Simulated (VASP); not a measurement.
# LaSe2 (R-3m) in VASP: further runs

Runs on LaSe2. Level: PBEsol. Tasks: single point.

Everything below comes from runs of VASP 6.6.1. Logs are shortened: lines on timing, memory, paths and dates and some standing lists are left out, and cuts for length are marked.

### 1 The cell of the first run

It takes space group R-3m (No. 166, trigonal). Conventional cell: a = 4.929 Å, b = 4.929 Å, c = 12.106 Å, α = 90.00°, β = 90.00°, γ = 120.00°. La (site symmetry -3m) has 8 Se at 3.02 Å within 4.0 Å. Within 4.0 Å of Se (site symmetry 3m) lie 4 La at 3.02 Å and 6 Se at 3.48 to 3.49 Å.

### 2 Single point, PBEsol (28.30 Å³/atom)

The input, INCAR:

```
SYSTEM = LaSe2
PREC = Accurate
ENCUT = 520
EDIFF = 1E-6
ISMEAR = 0
SIGMA = 0.05
LREAL = .False.
LASPH = .True.
NELM = 60
ALGO = Normal
ISIF = 2
LWAVE = .False.
LCHARG = .True.
GGA = PS
LELF = .True.
LVHAR = .True.
NBANDS = 18
```

The input, KPOINTS:

```
Automatic mesh
0
Gamma
  8 8 8
  0 0 0
```

The input, POSCAR:

```
LaSe2
1.0
    2.4643902834      1.4228163935      4.0353927148
   -2.4643902834      1.4228163935      4.0353927148
    0.0000000000     -2.8456327870      4.0353927148
La Se
1 2
Direct
    0.0000000000      0.0000000000      0.0000000000
    0.2497250149      0.2497250149      0.2497250149
    0.7502749851      0.7502749851      0.7502749851
```

Potentials or basis: VASP PAW PBE potentials, release 64 (La, Se).

Launch:

```
$ cat potpaw_PBE.64/La/POTCAR potpaw_PBE.64/Se/POTCAR > POTCAR
$ mpirun -np 1 vasp_std > vasp.out
```

OUTCAR:

```text
SYSTEM = LaSe2
   PREC = Accurate
   ENCUT = 520
   EDIFF = 1E-6
   ISMEAR = 0
   LREAL = .False.
   LASPH = .True.
   NELM = 60
   ISIF = 2
   GGA = PS

 ion  position               nearest neighbor table
   1  0.000  0.000  0.000-   3 3.02   2 3.02   3 3.02   3 3.02   2 3.02   2 3.02   3 3.02   2 3.02

   2  0.250  0.250  0.250-   1 3.02   1 3.02   1 3.02   1 3.02
   3  0.750  0.750  0.750-   1 3.02   1 3.02   1 3.02   1 3.02

  LATTYP: Found a trigonal (rhomboedric) cell.
 ALAT       =     4.9378153389
 COS(alpha) =     0.5018280365

  Lattice vectors:

 A1 = (   2.4643902834,   1.4228163935,   4.0353927148)
 A2 = (  -2.4643902834,   1.4228163935,   4.0353927148)
 A3 = (   0.0000000000,  -2.8456327870,   4.0353927148)

Analysis of symmetry for initial positions (statically):
=====================================================================
 Subroutine PRICEL returns:
 Original cell was already a primitive cell.

 Routine SETGRP: Setting up the symmetry group for a
 trigonal (rhombohedral) supercell.

 Subroutine GETGRP returns: Found 12 space group operations
 (whereof 12 operations were pure point group operations)
 out of a pool of 12 trial point group operations.

The static configuration has the point symmetry D_3d.

Analysis of symmetry for dynamics (positions and initial velocities):
=====================================================================
 Subroutine PRICEL returns:
 Original cell was already a primitive cell.

 Routine SETGRP: Setting up the symmetry group for a
 trigonal (rhombohedral) supercell.

 Subroutine GETGRP returns: Found 12 space group operations
 (whereof 12 operations were pure point group operations)
 out of a pool of 12 trial point group operations.

The dynamic configuration has the point symmetry D_3d.

 Subroutine INISYM returns: Found 12 space group operations
 (whereof 12 operations are pure point group operations),
 and found     1 'primitive' translations

----------------------------------------------------------------------------------------

                                     Primitive cell

  volume of cell :      84.8976

  direct lattice vectors                    reciprocal lattice vectors
     2.464390283  1.422816393  4.035392715     0.202889941  0.117138562  0.082602452
    -2.464390283  1.422816393  4.035392715    -0.202889941  0.117138562  0.082602452
     0.000000000 -2.845632787  4.035392715     0.000000000 -0.234277124  0.082602452

  length of vectors
     4.937815339  4.937815339  4.937815339     0.248412834  0.248412834  0.248412834

  position of ions in fractional coordinates (direct lattice)
     0.000000000  0.000000000  0.000000000
     0.249725015  0.249725015  0.249725015
     0.750274985  0.750274985  0.750274985

  ion indices of the primitive-cell ions
   primitive index   ion index
                 1           1
                 2           2
                 3           3

----------------------------------------------------------------------------------------

 KPOINTS: Automatic mesh

Automatic generation of k-mesh.
 Grid dimensions read from file:
 generate k-points for:    8    8    8

 Generating k-lattice:

  Cartesian coordinates                     Fractional coordinates (reciprocal lattice)
     0.025361243  0.014642320  0.010325307     0.125000000  0.000000000  0.000000000
    -0.025361243  0.014642320  0.010325307     0.000000000  0.125000000  0.000000000
     0.000000000 -0.029284641  0.010325307     0.000000000  0.000000000  0.125000000

  Length of vectors
     0.031051604  0.031051604  0.031051604

  Shift w.r.t. Gamma in fractional coordinates (k-lattice)
     0.000000000  0.000000000  0.000000000

 Subroutine IBZKPT returns following result:
 ===========================================

 Found     65 irreducible k-points:

 Following reciprocal coordinates:
            Coordinates               Weight
  0.000000  0.000000  0.000000      1.000000
  0.125000  0.000000  0.000000      6.000000
  0.250000  0.000000  0.000000      6.000000
  0.375000  0.000000  0.000000      6.000000
  0.500000  0.000000  0.000000      3.000000
  0.125000  0.125000  0.000000      6.000000
[... 16 lines left out ...]
  0.250000  0.125000  0.125000      6.000000
  0.375000  0.125000  0.125000      6.000000
 [... further k-points ...]
   k-points           NKPTS =     65   k-points in BZ     NKDIM =     65   number of bands    NBANDS=     18
   number of dos      NEDOS =    301   number of ions     NIONS =      3
   total plane-waves  NPLWV =  64000
   dimension x,y,z NGX =    40 NGY =   40 NGZ =   40
   dimension x,y,z NGXF=    80 NGYF=   80 NGZF=   80
   ions per type =               1   2
   NGX,Y,Z   is equivalent  to a cutoff of  13.47, 13.47, 13.47 a.u.
   NGXF,Y,Z  is equivalent  to a cutoff of  26.93, 26.93, 26.93 a.u.
 SYSTEM =  LaSe2
   PREC   = accura    normal or accurate (medium, high low for compatibility)
   ISTART =      0    job   : 0-new  1-cont  2-samecut
   ICHARG =      2    charge: 1-file 2-atom 10-const
   ISPIN  =      1    spin polarized calculation?
   LNONCOLLINEAR =      F non collinear calculations
   LSORBIT =      F    spin-orbit coupling
   LASPH  =      T    aspherical Exc in radial PAW
   ENCUT  =  520.0 eV  38.22 Ry    6.18 a.u.   9.18  9.18  9.18*2*pi/ulx,y,z
   NELM   =     60;   NELMIN=  2; NELMDL= -5     # of ELM steps
   EDIFF  = 0.1E-05   stopping-criterion for ELM
   LREAL  =      F    real-space projection
   EDIFFG = 0.1E-04   stopping-criterion for IOM
   NSW    =      0    number of steps for IOM
   IBRION =     -1    ionic relax: 0-MD 1-quasi-New 2-CG
   NFREE  =      0    steps in history (QN), initial steepest desc. (CG)
   ISIF   =      2    stress and relaxation
   ISYM   =      2    0-nonsym 1-usesym 2-fastsym
   POTIM  = 0.5000    time-step for ionic-motion
   TEBEG  =    0.0;   TEEND  =   0.0 temperature during run
   PSTRESS=    0.0 pullay stress
   NELECT =      23.0000    total number of electrons
   NUPDOWN=      -1.0000    fix difference up-down
   EMIN   =  10.00;   EMAX   =-10.00  energy-range for DOS
   EFERMI =   0.00;   METHOD = LEGACY
   ISMEAR =     0;   SIGMA  =   0.05  broadening in eV -4-tet -1-fermi 0-gaus
   EFERMI_NEDOS =   21; number of points for ismear=-14 and -15
   IALGO  =     38    algorithm
   IMIX   =      4    mixing-type and parameters
     AMIX     =   0.40;   BMIX     =  1.00
     AMIX_MAG =   1.60;   BMIX_MAG =  1.00
  volume/ion in A,a.u.               =      28.30       190.97
  Fermi-wavevector in a.u.,A,eV,Ry     =   1.059300  2.001787 15.267322  1.122117
  Thomas-Fermi vector in A             =   2.194640
   LORBIT       =      0    0 simple, 1 ext, 2 COOP (PROOUT), +10 PAW based schemes
   GGA     = PS    functional components
   LHFCALC =     F    Hartree Fock is set to
   AEXX    =    0.0000 exact exchange contribution
   IVDW    =     0    specifies the selected vdW correction
   LEPSILON=     F    determine dielectric tensor
   LRPA    =     F    only Hartree local field effects (RPA)
 non-spin polarized calculation
 Gauss-broadening in eV      SIGMA  =   0.05
  energy-cutoff  :      520.00
  volume of cell :       84.90
 maximum number of plane-waves:      2299
 NGX is ok and might be reduce to    40
   NGX = 19   NGY = 19   NGZ = 19

 number of electron      23.0000000 magnetization

 Free energy of the ion-electron system (eV)
  ---------------------------------------------------
  ext. energy  EPLUGINS =         0.00000000
  ---------------------------------------------------
  free energy    TOTEN  =       -17.36296986 eV

  energy without entropy =      -17.35716285  energy(sigma->0) =      -17.36006635

 E-fermi :   4.3324     XC(G=0):  -9.4892

 val. band max:        4.3272631234   @ k =  -0.3750   0.3750   0.3750
 cond. band min:       4.3781401236   @ k =   0.3750   0.1250   0.1250
 fundamental gap:      0.0508770003
 Fermi energy:         4.3324233190

 k-point     1 :       0.0000    0.0000    0.0000
  band No.  band energies     occupation
      1     -27.1927      2.00000
      2     -10.9574      2.00000
      3     -10.9568      2.00000
      4     -10.9568      2.00000
      5      -8.1513      2.00000
      6      -6.4711      2.00000
[... 10 lines left out ...]
     17       7.7536      0.00000
     18       7.9256      0.00000

 k-point     2 :       0.1250    0.0000    0.0000
  band No.  band energies     occupation
      1     -27.1909      2.00000
      2     -11.0476      2.00000
      3     -10.9630      2.00000
      4     -10.9625      2.00000
      5      -7.9867      2.00000
      6      -6.5609      2.00000
[... 10 lines left out ...]
     17       7.7603      0.00000
     18       7.9306      0.00000

 k-point     3 :       0.2500    0.0000    0.0000
  band No.  band energies     occupation
      1     -27.1865      2.00000
      2     -11.2357      2.00000
      3     -10.9766      2.00000
      4     -10.9763      2.00000
      5      -7.6508      2.00000
      6      -6.7138      2.00000
[... 10 lines left out ...]
     17       7.7597      0.00000
     18       7.7644      0.00000

 k-point     4 :       0.3750    0.0000    0.0000
  band No.  band energies     occupation
      1     -27.1822      2.00000
      2     -11.3937      2.00000
      3     -10.9901      2.00000
      4     -10.9899      2.00000
      5      -7.4771      2.00000
      6      -6.6892      2.00000
[... 10 lines left out ...]
     17       7.6970      0.00000
     18       7.7594      0.00000

 k-point     5 :       0.5000    0.0000    0.0000
  band No.  band energies     occupation
      1     -27.1804      2.00000
      2     -11.4527      2.00000
      3     -10.9957      2.00000
      4     -10.9955      2.00000
      5      -7.4724      2.00000
      6      -6.6046      2.00000
[... 10 lines left out ...]
     17       7.6466      0.00000
     18       7.7602      0.00000

 k-point     6 :       0.1250    0.1250    0.0000
  band No.  band energies     occupation
      1     -27.1903      2.00000
      2     -11.0651      2.00000
      3     -10.9709      2.00000
      4     -10.9704      2.00000
      5      -7.9279      2.00000
      6      -6.5938      2.00000
[... 10 lines left out ...]
     17       7.7832      0.00000
     18       7.9310      0.00000

 k-point     7 :       0.2500    0.1250    0.0000
  band No.  band energies     occupation
      1     -27.1868      2.00000
      2     -11.2053      2.00000
      3     -10.9907      2.00000
      4     -10.9862      2.00000
      5      -7.6310      2.00000
      6      -6.7402      2.00000
[... 10 lines left out ...]
     17       7.8143      0.00000
     18       7.8263      0.00000

 k-point     8 :       0.3750    0.1250    0.0000
  band No.  band energies     occupation
      1     -27.1825      2.00000
      2     -11.3503      2.00000
      3     -11.0256      2.00000
      4     -10.9998      2.00000
      5      -7.3812      2.00000
      6      -6.7859      2.00000
[... 10 lines left out ...]
     17       7.7644      0.00000
     18       7.8616      0.00000
[... 229 lines left out ...]
     17       7.7462      0.00000
     18       7.8414      0.00000

 k-point    20 :      -0.3750    0.3750    0.0000
  band No.  band energies     occupation
      1     -27.1767      2.00000
      2     -11.4078      2.00000
      3     -11.1971      2.00000
      4     -11.0326      2.00000
      5      -7.0585      2.00000
      6      -6.7582      2.00000
[... 10 lines left out ...]
     17       7.7105      0.00000
     18       7.8129      0.00000

 k-point    21 :       0.5000    0.5000    0.0000
  band No.  band energies     occupation
      1     -27.1763      2.00000
      2     -11.5269      2.00000
      3     -11.0500      2.00000
      4     -11.0491      2.00000
      5      -7.1849      2.00000
      6      -6.6382      2.00000
[... 10 lines left out ...]
     17       7.7473      0.00000
     18       7.8577      0.00000

 k-point    22 :       0.1250    0.1250    0.1250
  band No.  band energies     occupation
      1     -27.1909      2.00000
      2     -11.0480      2.00000
      3     -10.9624      2.00000
      4     -10.9624      2.00000
      5      -7.9872      2.00000
      6      -6.5600      2.00000
[... 10 lines left out ...]
     17       7.7578      0.00000
     18       7.9206      0.00000

 k-point    23 :       0.2500    0.1250    0.1250
  band No.  band energies     occupation
      1     -27.1883      2.00000
      2     -11.1501      2.00000
      3     -10.9945      2.00000
      4     -10.9665      2.00000
      5      -7.7572      2.00000
      6      -6.6770      2.00000
[... 10 lines left out ...]
     17       7.7669      0.00000
     18       7.8832      0.00000

 k-point    24 :       0.3750    0.1250    0.1250
  band No.  band energies     occupation
      1     -27.1839      2.00000
      2     -11.2960      2.00000
      3     -11.0380      2.00000
      4     -10.9803      2.00000
      5      -7.4469      2.00000
      6      -6.7889      2.00000
[... 10 lines left out ...]
     17       7.7724      0.00000
     18       7.8373      0.00000

 [... further k-points ...]
[... 5 lines left out ...]
  --------------------------------------------------------------------------------------
  -------------------------------------------------------------------------------------
  Total        0.6753619      0.6753619      0.6532226      0.0000000      0.0000000      0.0000000
  in kB       12.7453495     12.7453495     12.3275383      0.0000000      0.0000000      0.0000000
  external PRESSURE =      12.6060791 kB  Pullay stress =       0.0000000 kB

 VOLUME and BASIS-vectors are now :
 -----------------------------------------------------------------------------
  energy-cutoff  :      520.00
  volume of cell :       84.90
      direct lattice vectors                 reciprocal lattice vectors
     2.464390283  1.422816393  4.035392715     0.202889941  0.117138562  0.082602452
    -2.464390283  1.422816393  4.035392715    -0.202889941  0.117138562  0.082602452
     0.000000000 -2.845632787  4.035392715     0.000000000 -0.234277124  0.082602452

 POSITION                                       TOTAL-FORCE (eV/Angst)
 -----------------------------------------------------------------------------------
      0.00000      0.00000      0.00000         0.000000     -0.000000      0.000000
      0.00000      0.00000      3.02322         0.000000      0.000000      0.000574
      0.00000      0.00000      9.08296         0.000000     -0.000000     -0.000574
 -----------------------------------------------------------------------------------
    total drift:                               -0.000000     -0.000000      0.000000

  FREE ENERGIE OF THE ION-ELECTRON SYSTEM (eV)
  ---------------------------------------------------
  free  energy   TOTEN  =       -17.3629698609 eV

  energy  without entropy=      -17.3571628466  energy(sigma->0) =      -17.36006635
```

Wall time 3.8 min (1 thread of Oxide Virtual Turin-like, shared host); peak memory 0.28 GiB.

What came out:

```
Free energy            : -17.3630 eV
Pressure               : 1.3 GPa
Band gap on the k mesh : zero (an odd number of electrons rules out a gap without spin polarisation)
```

Levels at points of the mesh, in eV from the Fermi level:
| k point | band 8 | band 9 | band 10 | band 11 | band 12 | band 13 | band 14 | band 15 | band 16 | band 17 |
| --- | --- | --- | --- | --- | --- | --- | --- | --- | --- | --- |
| (0.00, 0.00, 0.00) | -3.29 | -3.29 | 0.10 | 0.10 | 0.11 | 2.56 | 2.56 | 3.42 | 3.42 | 3.42 |
| (0.50, 0.00, 0.00) | -2.53 | -1.62 | -1.52 | -0.99 | -0.97 | 3.08 | 3.23 | 3.25 | 3.31 | 3.31 |
| (0.50, 0.50, 0.00) | -2.17 | -2.16 | -0.40 | -0.39 | 0.57 | 2.72 | 3.08 | 3.29 | 3.29 | 3.41 |
| (0.50, 0.50, 0.50) | -2.52 | -1.62 | -1.51 | -0.99 | -0.99 | 3.08 | 3.23 | 3.23 | 3.31 | 3.32 |

Caveat: the PAW data sets were made with another functional, which shifts forces and pressure a little; spin-orbit coupling is left out, which moves the levels of the heavy elements.

(Part 1 of 2 ends here.)

The gap in the log of VASP goes by the Fermi energy; the results here count the filled bands.